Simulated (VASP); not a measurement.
Method: modified Becke-Johnson potential (mBJ) with spin-orbit coupling, VASP's PBE PAW potentials (set 64) (plane waves; VASP 6.6.1).

The input files of a VASP run:

### INCAR
```
! general
SYSTEM    =Cd2Hg2Te4
PREC      =Accurate
ENCUT     =400   ! plane-wave cut-off (eV)
LREAL     =F
LASPH     =T   ! aspherical one-centre terms

! electronic loop
EDIFF     =1E-6   ! SCF stop (eV)
NELM      =200   ! most electronic steps
ALGO      =Normal   ! blocked Davidson
LMAXMIX   =6   ! l cut-off of mixed one-centre charges
LMIXTAU   =T

! smearing
ISMEAR    =0   ! Gaussian
SIGMA     =0.05   ! width (eV)

! functional
METAGGA   =MBJ
GGA_COMPAT=F

! spin
MAGMOM    =24*0
LSORBIT   =T

! ions
ISIF      =0

! output
LWAVE     =F
LCHARG    =F
```

File POSCAR:
```
Cd2Hg2Te4
6.6306740
  0.9999999726   0.0000000000   0.0000000000
  0.0000000000   0.9999999726   0.0000000000
  0.0000000000   0.0000000000   0.9992568538
Hg Te Cd
2 4 2
Direct
  0.0000000000   0.0000000000   0.0000000000
  0.5000000000   0.5000000000   0.0000000000
  0.2500000000   0.2500000000   0.2515572090
  0.7500000000   0.7500000000   0.2515572090
  0.7500000000   0.2500000000   0.7484427910
  0.2500000000   0.7500000000   0.7484427910
  0.5000000000   0.0000000000   0.5000000000
  0.0000000000   0.5000000000   0.5000000000
```

### KPOINTS
```
Automatic mesh
0
Gamma
4 4 4
0 0 0
```

POTCAR, in this order: Hg Te Cd (PBE.64 set). Program: vasp_ncl. Read from the step before: WAVECAR.

What VASP printed:

File OSZICAR:
```
       N       E                     dE             d eps       ncg     rms          rms(c)
DAV:   1     0.396296803487E+04    0.39630E+04   -0.37935E+00  3284   0.137E+01    0.633E+00
DAV:   2     0.396288222140E+04   -0.85813E-01   -0.39239E+00  3268   0.980E+00    0.767E+00
DAV:   3     0.396314599572E+04    0.26377E+00   -0.12434E-01  3502   0.185E+00    0.657E+00
DAV:   4     0.396405369109E+04    0.90770E+00   -0.24646E-01  3322   0.268E+00    0.315E+00
DAV:   5     0.396458712867E+04    0.53344E+00   -0.37507E-01  3334   0.232E+00    0.158E+00
DAV:   6     0.396486735113E+04    0.28022E+00   -0.29196E-02  3348   0.657E-01    0.862E-01
DAV:   7     0.396514851822E+04    0.28117E+00   -0.21578E-02  3442   0.625E-01    0.437E-01
DAV:   8     0.396536481727E+04    0.21630E+00   -0.44590E-03  3462   0.319E-01    0.196E-01
DAV:   9     0.396540277624E+04    0.37959E-01   -0.56198E-03  3384   0.378E-01    0.209E-01
DAV:  10     0.396543590700E+04    0.33131E-01   -0.11342E-03  3538   0.132E-01    0.159E-01
DAV:  11     0.396551783816E+04    0.81931E-01   -0.10390E-03  3388   0.157E-01    0.823E-02
DAV:  12     0.396548771706E+04   -0.30121E-01   -0.11425E-03  3394   0.182E-01    0.622E-02
DAV:  13     0.396550230679E+04    0.14590E-01   -0.84279E-05  3602   0.588E-02    0.293E-02
DAV:  14     0.396550564223E+04    0.33354E-02   -0.18963E-05  3460   0.242E-02    0.216E-02
DAV:  15     0.396550719994E+04    0.15577E-02   -0.18112E-05  3424   0.180E-02    0.364E-03
DAV:  16     0.396550699721E+04   -0.20273E-03   -0.16027E-05  3478   0.195E-02    0.650E-03
DAV:  17     0.396550694833E+04   -0.48879E-04   -0.28579E-06  2706   0.772E-03    0.243E-03
DAV:  18     0.396550593575E+04   -0.10126E-02   -0.16995E-06  2556   0.662E-03    0.355E-03
DAV:  19     0.396550600557E+04    0.69820E-04   -0.71309E-07  2218   0.411E-03    0.240E-03
DAV:  20     0.396550581599E+04   -0.18958E-03   -0.46885E-08  1886   0.101E-03    0.105E-03
DAV:  21     0.396550578879E+04   -0.27196E-04   -0.28600E-08  1844   0.897E-04    0.907E-04
DAV:  22     0.396550557215E+04   -0.21664E-03   -0.15252E-08  1814   0.648E-04    0.438E-04
DAV:  23     0.396550555841E+04   -0.13734E-04   -0.41217E-09  1796   0.338E-04    0.512E-04
DAV:  24     0.396550553726E+04   -0.21155E-04   -0.29039E-10  1796   0.916E-05    0.442E-04
DAV:  25     0.396550548523E+04   -0.52028E-04   -0.30085E-10  1796   0.105E-04    0.279E-04
DAV:  26     0.396550546042E+04   -0.24813E-04   -0.35395E-10  1778   0.836E-05    0.177E-04
DAV:  27     0.396550543415E+04   -0.26267E-04   -0.12727E-10  1778   0.702E-05    0.686E-05
DAV:  28     0.396550543006E+04   -0.40894E-05   -0.13270E-11  1778   0.221E-05    0.609E-05
DAV:  29     0.396550543197E+04    0.19055E-05    0.86530E-12  1778   0.918E-06    0.687E-05
DAV:  30     0.396550541556E+04   -0.16406E-04   -0.56418E-11  1766   0.476E-05    0.229E-05
DAV:  31     0.396550541733E+04    0.17643E-05   -0.10316E-11  1742   0.137E-05    0.229E-05
DAV:  32     0.396550541809E+04    0.76645E-06   -0.11672E-11  1742   0.830E-06
   1 F= 0.39655054E+04 E0= 0.39655054E+04  d E =-.313835E-11  mag=    -0.0000    -0.0000    -0.0000
```

### OUTCAR
```
------------------------ aborting loop because EDIFF is reached ----------------------------------------
  volume of cell :      291.31
      direct lattice vectors                 reciprocal lattice vectors
     6.630673818  0.000000000  0.000000000     0.150814235  0.000000000  0.000000000
     0.000000000  6.630673818  0.000000000     0.000000000  0.150814235  0.000000000
     0.000000000  0.000000000  6.625746440     0.000000000  0.000000000  0.150926391
  FREE ENERGIE OF THE ION-ELECTRON SYSTEM (eV)
  ---------------------------------------------------
  free  energy   TOTEN  =      3965.5054180934 eV

  energy  without entropy=     3965.5054180934  energy(sigma->0) =     3965.50541809

     CMBJ =    1.0000

     CMBJA=   -0.0120

     CMBJB=    1.0230

     CMBJE=    0.5000

    CMBJ =    1.2499

 Ion:    1  E_soc:     -0.5345830

 Ion:    2  E_soc:     -0.5345830

 Ion:    3  E_soc:     -0.1951647

 Ion:    4  E_soc:     -0.1951647

 Ion:    5  E_soc:     -0.1951647

 Ion:    6  E_soc:     -0.1951647

 Ion:    7  E_soc:     -0.0534395

 Ion:    8  E_soc:     -0.0534395
```
(Selected blocks of OUTCAR.)

File OUTCAR:
```
 val. band max:        2.4377130717   @ k =   0.0000   0.0000   0.0000

 cond. band min:       2.8849580004   @ k =   0.0000   0.0000   0.0000


 Fermi energy:         2.6676638219

 k-point     1 :       0.0000    0.0000    0.0000
  band No.  band energies     occupation
      1      -8.6955      1.00000
      2      -8.6955      1.00000
      3      -8.2458      1.00000
      4      -8.2458      1.00000
      5      -8.2422      1.00000
      6      -8.2422      1.00000
      7      -8.2371      1.00000
      8      -8.2371      1.00000
      9      -6.4880      1.00000
     10      -6.4880      1.00000
     11      -6.4121      1.00000
     12      -6.4121      1.00000
     13      -6.3793      1.00000
     14      -6.3793      1.00000
     15      -6.2743      1.00000
     16      -6.2743      1.00000
     17      -5.8090      1.00000
     18      -5.8090      1.00000
     19      -5.7668      1.00000
     20      -5.7668      1.00000
     21      -5.7583      1.00000
     22      -5.7583      1.00000
     23      -5.6825      1.00000
     24      -5.6825      1.00000
     25      -5.6235      1.00000
     26      -5.6235      1.00000
     27      -5.6180      1.00000
     28      -5.6180      1.00000
     29      -5.3373      1.00000
     30      -5.3373      1.00000
     31      -5.2087      1.00000
     32      -5.2087      1.00000
     33      -5.1204      1.00000
     34      -5.1204      1.00000
     35      -5.0003      1.00000
     36      -5.0003      1.00000
     37      -3.6312      1.00000
     38      -3.6312      1.00000
     39      -3.5673      1.00000
     40      -3.5673      1.00000
     41      -3.5345      1.00000
     42      -3.5345      1.00000
     43      -3.3274      1.00000
     44      -3.3274      1.00000
     45      -3.3262      1.00000
     46      -3.3262      1.00000
     47      -3.2865      1.00000
     48      -3.2865      1.00000
     49      -2.3330      1.00000
     50      -2.3330      1.00000
     51      -1.9754      1.00000
...
```

mBJ is a potential without an energy functional, so only the levels count.

The cell's shape comes from a PBE relaxation.
